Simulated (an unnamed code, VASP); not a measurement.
GaF in VASP and in the unnamed code

File INCAR:

```
PREC     = Accurate       # precision mode
ENCUT    = 600            # plane-wave cutoff, eV
EDIFF    = 1E-7           # SCF threshold, eV
ISMEAR   = -1             # smearing method
SIGMA    = 0.05           # smearing width, eV
LREAL    = False          # projectors in reciprocal space
LASPH    = True           # aspherical terms in the spheres
NELM     = 60             # most SCF steps
ALGO     = Fast           # electronic algorithm
ISIF     = 3              # what is computed and relaxed
LWAVE    = False          # write WAVECAR
LCHARG   = False          # write CHGCAR
IBRION   = 2              # ionic algorithm
NSW      = 40             # ionic steps
EDIFFG   = -0.005         # ionic threshold
```

Contents of KPOINTS:

```
Automatic mesh
0
Gamma
  9 9 9
```

Contents of POSCAR:

```
GaF
1.0
    0.0000000000      2.5769602800      2.5769602800
    2.5769602800      0.0000000000      2.5769602800
    2.5769602800      2.5769602800      0.0000000000
Ga F
1 1
Direct
    0.2500000000      0.2500000000      0.2500000000
    0.0000000000      0.0000000000      0.0000000000
```

input.yaml

```yaml
crystal:
  lattice:
    - [0.0, 2.57696028, 2.57696028]
    - [2.57696028, 0.0, 2.57696028]
    - [2.57696028, 2.57696028, 0.0]
  atoms:
    - { symbol: Ga, position: [0.25, 0.25, 0.25] }
    - { symbol: F, position: [0.0, 0.0, 0.0] }
hamiltonian:
  xc: lda
  pseudopotentials: { kind: paw }
kpoints:
  mp_grid: { grid: [9, 9, 9] }
scf:
  occupations: { method: fermi_dirac, width: 0.05 }
output:
  forces: true
  stress: true
  eigenvalues: true
relax:
  f_tol: 0.01
  max_steps: 40
  cell: { stress_tol: 0.05 }
```

The cell was built by a generator and needn't be a form met in nature.

Alike in both runs: task relaxation of cell and atoms; functional LDA; k mesh 9 × 9 × 9; occupations fermi-dirac, width 0.05 eV; no spin polarisation.

|  | VASP | unnamed code |
| --- | --- | --- |
| version | VASP 6.6.1 | unnamed code |
| potentials or method | VASP PAW LDA potentials, release 64 (Ga_d, F) | unnamed-code PAW |
| plane-wave cutoff (eV) | 600 | 420 |
| valence electrons in the cell | 20 | 20 |

```tsv
	VASP	unnamed code	unnamed code less VASP
gap on the k mesh at the Fermi level, each at its own relaxed structure (eV)	1.78	1.81	+0.022
relaxed volume (Å³/atom)	20.10	20.09	-0.013
relaxed cell length with the largest relative difference (Å)	3.845	3.844	-0.0008
energy change over the relaxation (meV/atom)	-67	-68	-0.1
```

Caveats: the volume moved by over 15 %; an odd mesh through Γ misses points on the zone boundary, where band edges often lie (VASP); odd divisions of the mesh miss points on the zone boundary, where band edges often lie, so the gap on the mesh can be too wide (unnamed code); the plane-wave basis is chosen anew once the cell has moved, so the energies of steps on either side of that aren't comparable (unnamed code); the pressure holds a Pulay correction of +0.4 GPa for the finite cutoff (unnamed code); the PAW data sets come from PBE, with cores solved anew for the run's functional, which leaves a small shift of forces and pressure (unnamed code). As with any semilocal functional, this LDA gap is likely too small.

Run times:

- unnamed code: 7.4 s of wall time on 2 threads of an Arm Neoverse V2, started by `dft run input.yaml --threads 2 --pin off --max-ram 5632MiB --backend cpu --events-out ev --progress --plain --runs-dir out`.

Each run was timed once on a host shared with other jobs, which can slow it. The unnamed code's time covers its whole relaxation, of 8 steps. The unnamed code was a development build. These times show the scale of the cost.
